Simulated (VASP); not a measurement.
# Sc on the Cu site in Cu, part 2 of 4

How easily does Sc on the Cu site form in Cu? The host is relaxed first, then a supercell is run with and without the defect.

VASP 6.6.1, plane waves and PAW; the level of theory is named at each step.

So far. Step 2 (Relaxing the host crystal): The run ended after 3 ionic steps, 0.008 eV below its first step, once forces and stress met EDIFFG = -0.02.

### Step 3. The perfect supercell

Level of this step: PBEsol; plane waves and PAW (Cu) (VASP).

System of this step: Cu. It takes space group Fm-3m (No. 225, cubic). The conventional cell has a = 3.564 Å, b = 3.564 Å, c = 3.564 Å, α = 90.00°, β = 90.00°, γ = 90.00°. Nearest to Cu lie 12 Cu at 2.52 Å.

The same cell, mesh and cutoff without the defect give the energy to subtract and, in a gapped host, the band edges to count from, so that most errors cancel.

INCAR

```
SYSTEM = Cu
PREC = Normal
ENCUT = 300
EDIFF = 1E-05
NELM = 120
ISMEAR = 1
SIGMA = 0.2
LREAL = Auto
ALGO = Fast
GGA = PS
LORBIT = 11
LWAVE = .FALSE.
LCHARG = .FALSE.
KPAR = 4
```

POSCAR

```
Cu
1.0
    7.1271285644      0.0000000000      0.0000000000
    0.0000000000      7.1271285644      0.0000000000
    0.0000000000      0.0000000000      7.1271285644
Cu
32
Direct
    0.5000000000      0.0000000000      0.0000000000
    0.7500000000      0.2500000000      0.0000000000
    0.7500000000      0.0000000000      0.2500000000
    0.0000000000      0.0000000000      0.0000000000
    0.2500000000      0.2500000000      0.0000000000
    0.5000000000      0.5000000000      0.0000000000
    0.7500000000      0.7500000000      0.0000000000
    0.2500000000      0.0000000000      0.2500000000
    0.5000000000      0.2500000000      0.2500000000
    0.7500000000      0.5000000000      0.2500000000
    0.5000000000      0.0000000000      0.5000000000
    0.7500000000      0.2500000000      0.5000000000
    0.7500000000      0.0000000000      0.7500000000
    0.0000000000      0.5000000000      0.0000000000
    0.2500000000      0.7500000000      0.0000000000
    0.0000000000      0.2500000000      0.2500000000
    0.2500000000      0.5000000000      0.2500000000
    0.5000000000      0.7500000000      0.2500000000
    0.0000000000      0.0000000000      0.5000000000
    0.2500000000      0.2500000000      0.5000000000
    0.5000000000      0.5000000000      0.5000000000
    0.7500000000      0.7500000000      0.5000000000
    0.2500000000      0.0000000000      0.7500000000
    0.5000000000      0.2500000000      0.7500000000
    0.7500000000      0.5000000000      0.7500000000
    0.0000000000      0.7500000000      0.2500000000
    0.0000000000      0.5000000000      0.5000000000
    0.2500000000      0.7500000000      0.5000000000
    0.0000000000      0.2500000000      0.7500000000
    0.2500000000      0.5000000000      0.7500000000
    0.5000000000      0.7500000000      0.7500000000
    0.0000000000      0.7500000000      0.7500000000
```

KPOINTS

```
Automatic mesh
0
Monkhorst-Pack
5 5 5
0 0 0
```

The projector-augmented-wave data sets are Cu (PBE family, release 64).

Launch:

```bash
> mpirun -np 4 vasp_std
```

Output:

```text
[banner, memory and clock lines left out]
running    4 mpi-ranks, on    1 nodes
 distrk:  each k-point on    1 cores,    4 groups
 distr:  one band on    1 cores,    1 groups

 POSCAR found type information on POSCAR Cu
 POSCAR found :  1 types and      32 ions
 [... a notice as in an earlier step ...]

 LDA part: xc-table for (Slater+PW92), standard interpolation
 POSCAR, INCAR and KPOINTS ok, starting setup
 FFT: planning ... GRIDC
 FFT: planning ... GRID_SOFT
 FFT: planning ... GRID
 WAVECAR not read
 entering main loop
       N       E                     dE             d eps       ncg     rms          rms(c)
DAV:   1     0.315038989164E+04    0.31504E+04   -0.95849E+04  4220   0.196E+03
DAV:   2     0.375467626067E+03   -0.27749E+04   -0.26873E+04  4220   0.481E+02
DAV:   3    -0.138313018937E+03   -0.51378E+03   -0.46814E+03  4220   0.239E+02
DAV:   4    -0.172335145419E+03   -0.34022E+02   -0.32925E+02  4510   0.859E+01
DAV:   5    -0.173063410145E+03   -0.72826E+00   -0.72654E+00  4624   0.145E+01    0.476E+01
RMM:   6    -0.148263212169E+03    0.24800E+02   -0.34571E+02  4423   0.104E+02    0.236E+01
RMM:   7    -0.137904755661E+03    0.10358E+02   -0.69481E+01  4372   0.494E+01    0.451E+00
RMM:   8    -0.137856082234E+03    0.48673E-01   -0.40359E+00  4577   0.420E+00    0.579E-01
RMM:   9    -0.137859195027E+03   -0.31128E-02   -0.40123E-01  4746   0.340E+00    0.316E-01
RMM:  10    -0.137864982871E+03   -0.57878E-02   -0.74621E-02  4893   0.603E-01    0.858E-02
RMM:  11    -0.137865048739E+03   -0.65868E-04   -0.74977E-03  4692   0.396E-01    0.135E-01
RMM:  12    -0.137865096791E+03   -0.48052E-04   -0.39401E-03  4981   0.211E-01    0.219E-02
RMM:  13    -0.137865165981E+03   -0.69190E-04   -0.69062E-04  4868   0.707E-02    0.205E-02
RMM:  14    -0.137865169924E+03   -0.39430E-05   -0.78213E-05  3789   0.290E-02
   1 F= -.13786517E+03 E0= -.13786280E+03  d E =-.712279E-02
```

Run time: 36 s. Hardware: 4 MPI ranks of Intel Xeon 6975P-C (Granite Rapids), shared host; peak memory 1.3 GiB.

From OUTCAR (step 3):

```text
  LATTYP: Found a simple cubic cell.
 ALAT       =     7.1271285644

The static configuration has the point symmetry O_h .

 Found     10 irreducible k-points:

   k-points           NKPTS =     10   k-points in BZ     NKDIM =     10   number of bands    NBANDS=    211

   dimension x,y,z NGX =    30 NGY =   30 NGZ =   30
   dimension x,y,z NGXF=    60 NGYF=   60 NGZF=   60

   ENCUT  =  300.0 eV  22.05 Ry    4.70 a.u.  10.07 10.07 10.07*2*pi/ulx,y,z

   NELECT =     352.0000    total number of electrons

 E-fermi :   7.8605

 k-point     1 :       0.0000    0.0000    0.0000
  band No.  band energies     occupation
    ...
    179       7.6458      2.06231
    180       7.6458      2.06231
    181       7.6458      2.06228
    182       7.6458      2.06228
    183       7.6458      2.06228
    184       9.3636     -0.00000
    185       9.3636     -0.00000
    186       9.3636     -0.00000
    187      11.8956      0.00000
    188      11.8957      0.00000
    ...

 k-point     2 :       0.2000    0.0000    0.0000
  band No.  band energies     occupation
    ...
    175       7.0855      2.00000
    176       7.6248      2.07021
    177       7.6248      2.07021
    178       7.6248      2.07021
    179       7.6248      2.07020
    180       8.5125     -0.00004
    181       8.5125     -0.00004
    182       8.5125     -0.00004
    183       8.5125     -0.00004
    184       8.6565     -0.00000
    ...

  Total       -5.2689738     -5.2689738     -5.2689738      0.0000000      0.0000000     -0.0000000
  in kB      -23.3180828    -23.3180828    -23.3180828      0.0000000      0.0000000     -0.0000000
  external PRESSURE =     -23.3180828 kB  Pullay stress =       0.0000000 kB

  energy-cutoff  :      300.00
  volume of cell :      362.03
      direct lattice vectors                 reciprocal lattice vectors
     7.127128564  0.000000000  0.000000000     0.140308960  0.000000000  0.000000000
     0.000000000  7.127128564  0.000000000     0.000000000  0.140308960  0.000000000
     0.000000000  0.000000000  7.127128564     0.000000000  0.000000000  0.140308960

 POSITION                                       TOTAL-FORCE (eV/Angst)
 -----------------------------------------------------------------------------------
      3.56356      0.00000      0.00000         0.000000     -0.000000      0.000000
      5.34535      1.78178      0.00000         0.000000      0.000000     -0.000000
      5.34535      0.00000      1.78178         0.000000     -0.000000      0.000000
      0.00000      0.00000      0.00000        -0.000000      0.000000     -0.000000
      1.78178      1.78178      0.00000        -0.000000      0.000000     -0.000000
      3.56356      3.56356      0.00000        -0.000000     -0.000000     -0.000000
      5.34535      5.34535      0.00000        -0.000000     -0.000000     -0.000000
      1.78178      0.00000      1.78178        -0.000000      0.000000     -0.000000
      3.56356      1.78178      1.78178         0.000000      0.000000      0.000000
      5.34535      3.56356      1.78178        -0.000000      0.000000      0.000000
      3.56356      0.00000      3.56356         0.000000      0.000000      0.000000
      5.34535      1.78178      3.56356         0.000000     -0.000000      0.000000
      5.34535      0.00000      5.34535        -0.000000     -0.000000      0.000000
      0.00000      3.56356      0.00000         0.000000     -0.000000      0.000000
      1.78178      5.34535      0.00000        -0.000000      0.000000     -0.000000
      0.00000      1.78178      1.78178         0.000000      0.000000      0.000000
      1.78178      3.56356      1.78178         0.000000     -0.000000     -0.000000
      3.56356      5.34535      1.78178         0.000000     -0.000000     -0.000000
      0.00000      0.00000      3.56356         0.000000      0.000000      0.000000
      1.78178      1.78178      3.56356        -0.000000      0.000000      0.000000
      3.56356      3.56356      3.56356         0.000000      0.000000      0.000000
      5.34535      5.34535      3.56356        -0.000000     -0.000000     -0.000000
      1.78178      0.00000      5.34535        -0.000000     -0.000000     -0.000000
      3.56356      1.78178      5.34535         0.000000      0.000000     -0.000000
      5.34535      3.56356      5.34535         0.000000      0.000000     -0.000000
      0.00000      5.34535      1.78178        -0.000000     -0.000000      0.000000
      0.00000      3.56356      3.56356        -0.000000      0.000000     -0.000000
      1.78178      5.34535      3.56356         0.000000     -0.000000      0.000000
      0.00000      1.78178      5.34535         0.000000     -0.000000     -0.000000
      1.78178      3.56356      5.34535        -0.000000      0.000000     -0.000000
      3.56356      5.34535      5.34535        -0.000000     -0.000000      0.000000
      0.00000      5.34535      5.34535         0.000000      0.000000     -0.000000
 -----------------------------------------------------------------------------------
    total drift:                                0.000000      0.000000      0.000000

  FREE ENERGIE OF THE ION-ELECTRON SYSTEM (eV)
  ---------------------------------------------------
  free  energy   TOTEN  =      -137.8651699240 eV

  energy  without entropy=     -137.8580471321  energy(sigma->0) =     -137.86279566

 total charge
# of ion       s       p       d       tot
------------------------------------------
    1        0.465   0.418   9.173  10.056
    2        0.465   0.418   9.173  10.056
    3        0.465   0.418   9.173  10.056
    4        0.465   0.418   9.173  10.056
    5        0.465   0.418   9.173  10.056
    6        0.465   0.418   9.173  10.056
    7        0.465   0.418   9.173  10.056
    8        0.465   0.418   9.173  10.056
    9        0.465   0.418   9.173  10.056
   10        0.465   0.418   9.173  10.056
   11        0.465   0.418   9.173  10.056
   12        0.465   0.418   9.173  10.056
   13        0.465   0.418   9.173  10.056
   14        0.465   0.418   9.173  10.056
   15        0.465   0.418   9.173  10.056
   16        0.465   0.418   9.173  10.056
   17        0.465   0.418   9.173  10.056
   18        0.465   0.418   9.173  10.056
   19        0.465   0.418   9.173  10.056
   20        0.465   0.418   9.173  10.056
   21        0.465   0.418   9.173  10.056
   22        0.465   0.418   9.173  10.056
   23        0.465   0.418   9.173  10.056
   24        0.465   0.418   9.173  10.056
   25        0.465   0.418   9.173  10.056
   26        0.465   0.418   9.173  10.056
   27        0.465   0.418   9.173  10.056
   28        0.465   0.418   9.173  10.056
   29        0.465   0.418   9.173  10.056
   30        0.465   0.418   9.173  10.056
   31        0.465   0.418   9.173  10.056
   32        0.465   0.418   9.173  10.056
--------------------------------------------------
tot         14.877  13.372 293.529 321.778

[... 1 part as in an earlier step ...]

[... 7 further parts left out ...]
```

This step gave:

```
electronic cycles       : 14
electrons               : 352
free energy (TOTEN)     : -137.8652 eV
energy at zero smearing : -137.8628 eV
Fermi energy            : 7.861 eV
```

At this cutoff and mesh the cell shows a pressure of -2.3 GPa, where the relaxation had removed it: an error of the smaller basis, which host and defect cells share.

The host is treated as a metal, as its relaxation found a gap under 0.3 eV or none, and only the neutral defect is run.

[end of part 2 of 4]

[Lines on the potential files, build, host, timing and source positions are cut from VASP's logs without a mark.]

[Logs are printed without paths, hosts, clocks, repeated set-up lines and the standing remarks that a program may print on its own settings, such as how far it seeks lower states.]

[Hosts, paths, dates, database ids (printed as entryN), source tags and the programs' standing remarks are cut or masked in the printed files.]

[Runs that stopped without an error message from VASP are left out.]

[In band tables of VASP the shares of atoms and orbitals are scaled to a sum of 1 inside the atoms' spheres.]
